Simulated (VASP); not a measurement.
A run of VASP 6.6.1:

The input INCAR:

```
PREC = Accurate
ENCUT = 520
EDIFF = 1E-7
ISMEAR = -1
SIGMA = 0.05
LREAL = False
LASPH = True
NELM = 120
ALGO = Normal
ISIF = 2
LWAVE = False
LCHARG = False
ISPIN = 2
MAGMOM = 1 1 1 1 1 0 0
LORBIT = 11
LMAXMIX = 4
```

The input KPOINTS:

```
Automatic mesh
0
Gamma
  12 12 1
```

Contents of POSCAR:

```
Ni5C2
1.0
    2.4920000000      0.0000000000      0.0000000000
   -1.2460000000      2.1581353062      0.0000000000
    0.0000000000      0.0000000000     23.0860000000
Ni C
5 2
Direct
    0.0000000000      0.0000000000      0.2815559213
    0.3333333333      0.6666666667      0.3696612666
    0.6666666667      0.3333333333      0.4577666118
    0.0000000000      0.0000000000      0.5458719570
    0.3333333333      0.6666666667      0.6339773023
    0.3333333333      0.6666666667      0.7184440787
    0.6666666667      0.3333333333      0.7184440787
```

Potentials or basis: VASP PAW LDA potentials, release 64 (Ni, C).

Run with:

```console
$ cat potpaw_LDA.64/Ni/POTCAR potpaw_LDA.64/C/POTCAR > POTCAR
$ mpirun -np 1 vasp_std > vasp.out
```

Hardware: 1 thread of Intel(R) Xeon(R) Platinum 8488C (Sapphire Rapids), with other jobs on the host.

Q: How long does it take, and how much memory?

A: Wall time 9.9 min on 1 thread of Intel(R) Xeon(R) Platinum 8488C (Sapphire Rapids), on a shared host, peak memory 0.3 GiB. Counts: scf iterations 46, k points 19.
